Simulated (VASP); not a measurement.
Calculation: PBE GGA, VASP's PBE PAW potentials (set 64) (plane waves; VASP).

A VASP calculation is set up with these files.

**POSCAR**
```
Al35TiN35
1
    4.6932676572    -8.1289780179     0.0000000000
    4.6932676572     8.1289780179     0.0000000000
    0.0000000000     0.0000000000    10.0192026156
Al N Ti
35 35 1
Direct
  0.2222220000   0.1111110000   0.2500000000
  0.1111110000   0.2222220000   0.0000000000
  0.2222220000   0.1111110000   0.7500000000
  0.1041340000   0.2186130000   0.5045970000
  0.2209240000   0.4441890000   0.2520340000
  0.1111110000   0.5555560000   0.0000000000
  0.2164480000   0.4433110000   0.7524590000
  0.1134980000   0.5533420000   0.4998420000
  0.2222220000   0.7777780000   0.2500000000
  0.1111110000   0.8888890000   0.0000000000
  0.2222220000   0.7777780000   0.7500000000
  0.1111110000   0.8888890000   0.5000000000
  0.5555560000   0.1111110000   0.2500000000
  0.4444440000   0.2222220000   0.0000000000
  0.5555560000   0.1111110000   0.7500000000
  0.4444440000   0.2222220000   0.5000000000
  0.5555560000   0.4444440000   0.2500000000
  0.4444440000   0.5555560000   0.0000000000
  0.5555560000   0.4444440000   0.7500000000
  0.5555560000   0.7777780000   0.2500000000
  0.4444440000   0.8888890000   0.0000000000
  0.5555560000   0.7777780000   0.7500000000
  0.4444440000   0.8888890000   0.5000000000
  0.8888890000   0.1111110000   0.2500000000
  0.7777780000   0.2222220000   0.0000000000
  0.8888890000   0.1111110000   0.7500000000
  0.7777780000   0.2222220000   0.5000000000
  0.8888890000   0.4444440000   0.2500000000
  0.7777780000   0.5555560000   0.0000000000
  0.8888890000   0.4444440000   0.7500000000
  0.7777780000   0.5555560000   0.5000000000
  0.8888890000   0.7777780000   0.2500000000
  0.7777780000   0.8888890000   0.0000000000
  0.8888890000   0.7777780000   0.7500000000
  0.7777780000   0.8888890000   0.5000000000
  0.2185810000   0.1098340000   0.4381930000
  0.1174830000   0.2225370000   0.1916140000
  0.2222220000   0.1111110000   0.9410000000
  0.1138260000   0.2235420000   0.6921570000
  0.1111860000   0.5592840000   0.1862720000
  0.2222220000   0.4444440000   0.9410000000
  0.1129440000   0.5523870000   0.6864340000
  0.2245760000   0.7814610000   0.4404330000
  0.1111110000   0.8888890000   0.1910000000
  0.2222220000   0.7777780000   0.9410000000
  0.1111110000   0.8888890000   0.6910000000
  0.5555560000   0.1111110000   0.4410000000
  0.4444440000   0.2222220000   0.1910000000
  0.5555560000   0.1111110000   0.9410000000
  0.4444440000   0.2222220000   0.6910000000
  0.5589760000   0.4472470000   0.4445260000
  0.4448110000   0.5522400000   0.1947370000
  0.5555560000   0.4444440000   0.9410000000
  0.4445240000   0.5604270000   0.6886610000
  0.5537080000   0.7764110000   0.4360540000
  0.4444440000   0.8888890000   0.1910000000
  0.5555560000   0.7777780000   0.9410000000
  0.4444440000   0.8888890000   0.6910000000
  0.8888890000   0.1111110000   0.4410000000
  0.7777780000   0.2222220000   0.1910000000
  0.8888890000   0.1111110000   0.9410000000
  0.7777780000   0.2222220000   0.6910000000
  0.8888890000   0.4444440000   0.4410000000
  0.7777780000   0.5555560000   0.1910000000
  0.8888890000   0.4444440000   0.9410000000
  0.7777780000   0.5555560000   0.6910000000
  0.8888890000   0.7777780000   0.4410000000
  0.7777780000   0.8888890000   0.1910000000
  0.8888890000   0.7777780000   0.9410000000
  0.7777780000   0.8888890000   0.6910000000
  0.4450070000   0.5593730000   0.4989550000
```

KPOINTS:
```
Automatic mesh
0
Gamma
1 1 1
0 0 0
```

**INCAR**
```
SYSTEM = Al35TiN35
PREC = Normal
ENCUT = 400
EDIFF = 1E-5
NELM = 100
ALGO = Fast
LREAL = Auto
LASPH = .TRUE.
ISMEAR = 0
SIGMA = 0.05
GGA = PE
LMAXMIX = 4
LWAVE = .TRUE.
LCHARG = .FALSE.
NELMIN = 4
ISYM = 0
NELECT = 283.0
ISPIN = 2
NUPDOWN = 3
MAGMOM = 71*0.0423
LORBIT = 10
IBRION = 2
ISIF = 2
NSW = 70
EDIFFG = -0.03
```

POTCAR, in this order: Al N Ti (PBE.64 set). Program: vasp_gam.

The cell is charged, with a uniform compensating background. NUPDOWN holds the cell moment at 3 μB, a high-spin state that needn't be the ground state. The supercell is sampled at Γ alone, which is coarse: total energies, pressure and levels can be off, energies of defects by several tenths of an eV.

Task: Estimate the energy per atom (σ→0) of the relaxed cell in this spin state.

Result: 
```yaml
energy per atom (σ→0): -7.464 eV/atom
```

OSZICAR:
```
...
  13 F= -.52996039E+03 E0= -.52996039E+03  d E =-.519925E-02  mag=     3.0000
       N       E                     dE             d eps       ncg     rms          rms(c)
DAV:   1    -0.529961753146E+03   -0.13568E-02   -0.43291E-01   720   0.169E+00    0.117E-01
RMM:   2    -0.529962210605E+03   -0.45746E-03   -0.69162E-03   720   0.200E-01    0.694E-02
RMM:   3    -0.529962227595E+03   -0.16990E-04   -0.10641E-03   771   0.796E-02    0.489E-02
RMM:   4    -0.529962207498E+03    0.20097E-04   -0.24183E-04   764   0.368E-02    0.357E-02
RMM:   5    -0.529962198032E+03    0.94657E-05   -0.86029E-05   711   0.223E-02
  14 F= -.52996220E+03 E0= -.52996220E+03  d E =-.181161E-02  mag=     3.0000
```

The cell is a supercell with a defect, built from AlN (wurtzite): Ti_Al-vac_N, charge +1. At the end the highest filled spin-up level (8.16 eV) lies above the lowest empty spin-down level (7.16 eV), a sign that a state of lower spin may be lower in energy.
